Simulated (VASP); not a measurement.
Level of theory: vdW-DF-cx, VASP's PBE PAW potentials (set 64) (plane waves; VASP 6.6.1).

VASP ran on this input.

POSCAR:
```
Mg2Sn
1
    0.0000000000     3.3103554535     3.3103554535
    3.3103554535     0.0000000000     3.3103554535
    3.3103554535     3.3103554535     0.0000000000
Mg Sn
2 1
Direct
  0.2500000000   0.2500000000   0.2500000000
  0.7500000000   0.7500000000   0.7500000000
  0.0000000000   1.0000000000   1.0000000000
```

INCAR:
```
AGGAC=0.0
ALGO=Normal
EDIFF=1E-7
ENCUT=520
GGA=CX
ISIF=2
ISMEAR=1
LASPH=.True.
LCHARG=.False.
LMAXMIX=4
LREAL=.False.
LUSE_VDW=.True.
LWAVE=.False.
NELM=100
PREC=Accurate
SIGMA=0.1
SYSTEM=Mg2Sn
```

### KPOINTS
```
Regular mesh
0
Gamma
  8 8 8
0 0 0
```

POTCAR, in this order: Mg Sn_d (PBE.64 set). Program: vasp_std.

### Question
What will the output report for the number of irreducible k-points (NKPTS), largest plane-wave count, number of space-group operations, FFT grid (NGX, NGY, NGZ)?

### Answer

| Item | Result |
|---|---|
| number of irreducible k-points (NKPTS) | 29 |
| largest plane-wave count | 1964 |
| number of space-group operations | 48 |
| FFT grid (NGX, NGY, NGZ) | 36 × 36 × 36 |

The compound is Mg2Sn in the antifluorite structure. This cell is one point of a volume scan, at 0.94 of the reference volume.
